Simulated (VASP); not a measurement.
A convergence study with VASP on Ag (fcc): one setting is varied, all else stays as given below, so the limit is that of these other settings. The cell's lengths are 1 % over those of the tabulated start, so it is off equilibrium.

```yaml
crystal:
  lattice:
    - [0.00000, 2.06545, 2.06545]
    - [2.06545, 0.00000, 2.06545]
    - [2.06545, 2.06545, 0.00000]
  atoms:
    - { symbol: Ag, position: [0.00000, 0.00000, 0.00000] }
```

These are LDA (Ceperley-Alder, Perdew-Zunger), VASP's LDA PAW potentials (set 64) (plane waves; VASP) values and carry that method's errors. The tightest run used: 1000 eV cut-off, 17×17×17 Γ-centred mesh, first-order Methfessel-Paxton smearing of 0.10 eV, potentials Ag.

Q: The settings run are ENCUT = 150; ENCUT = 200; ENCUT = 250; ENCUT = 300; ENCUT = 350; ENCUT = 400; ENCUT = 450; ENCUT = 500; ENCUT = 550; ENCUT = 600; ENCUT = 650; ENCUT = 700; ENCUT = 750; ENCUT = 800; ENCUT = 850; ENCUT = 1000. From which on does the energy per atom stay within 0.01 eV/atom of the tightest run?

A: From ENCUT = 350 on: it is off by 0.0024 there and by no more than 0.01 in any finer run, while ENCUT = 300 is off by 0.0108.
```json
[
 {"setting": "ENCUT = 150", "E (eV/atom)": "-1.7194", "pressure (GPa)": "-358.62", "plane waves": "79", "difference judged (eV/atom)": "2.0037"},
 {"setting": "ENCUT = 200", "E (eV/atom)": "-3.5408", "pressure (GPa)": "-63.59", "plane waves": "125", "difference judged (eV/atom)": "0.1823"},
 {"setting": "ENCUT = 250", "E (eV/atom)": "-3.7256", "pressure (GPa)": "-13.29", "plane waves": "169", "difference judged (eV/atom)": "0.0025"},
 {"setting": "ENCUT = 300", "E (eV/atom)": "-3.7339", "pressure (GPa)": "-10.16", "plane waves": "218", "difference judged (eV/atom)": "0.0108"},
 {"setting": "ENCUT = 350", "E (eV/atom)": "-3.7255", "pressure (GPa)": "-10.85", "plane waves": "274", "difference judged (eV/atom)": "0.0024"},
 {"setting": "ENCUT = 400", "E (eV/atom)": "-3.7237", "pressure (GPa)": "-10.34", "plane waves": "332", "difference judged (eV/atom)": "0.0006"},
 {"setting": "ENCUT = 450", "E (eV/atom)": "-3.7238", "pressure (GPa)": "-9.93", "plane waves": "391", "difference judged (eV/atom)": "0.0008"},
 {"setting": "ENCUT = 500", "E (eV/atom)": "-3.7238", "pressure (GPa)": "-9.94", "plane waves": "459", "difference judged (eV/atom)": "0.0007"},
 {"setting": "ENCUT = 550", "E (eV/atom)": "-3.7235", "pressure (GPa)": "-10.02", "plane waves": "534", "difference judged (eV/atom)": "0.0004"},
 {"setting": "ENCUT = 600", "E (eV/atom)": "-3.7234", "pressure (GPa)": "-9.99", "plane waves": "609", "difference judged (eV/atom)": "0.0003"},
 {"setting": "ENCUT = 650", "E (eV/atom)": "-3.7234", "pressure (GPa)": "-9.93", "plane waves": "675", "difference judged (eV/atom)": "0.0003"},
 {"setting": "ENCUT = 700", "E (eV/atom)": "-3.7235", "pressure (GPa)": "-9.90", "plane waves": "757", "difference judged (eV/atom)": "0.0004"},
 {"setting": "ENCUT = 750", "E (eV/atom)": "-3.7235", "pressure (GPa)": "-9.91", "plane waves": "869", "difference judged (eV/atom)": "0.0004"},
 {"setting": "ENCUT = 800", "E (eV/atom)": "-3.7234", "pressure (GPa)": "-9.92", "plane waves": "928", "difference judged (eV/atom)": "0.0003"},
 {"setting": "ENCUT = 850", "E (eV/atom)": "-3.7233", "pressure (GPa)": "-9.92", "plane waves": "1010", "difference judged (eV/atom)": "0.0002"},
 {"setting": "ENCUT = 1000", "E (eV/atom)": "-3.7231", "pressure (GPa)": "-9.93", "plane waves": "1295", "difference judged (eV/atom)": "0.0000"}
]
```

The compound is Ag in the fcc structure. The cell was not relaxed at this level.
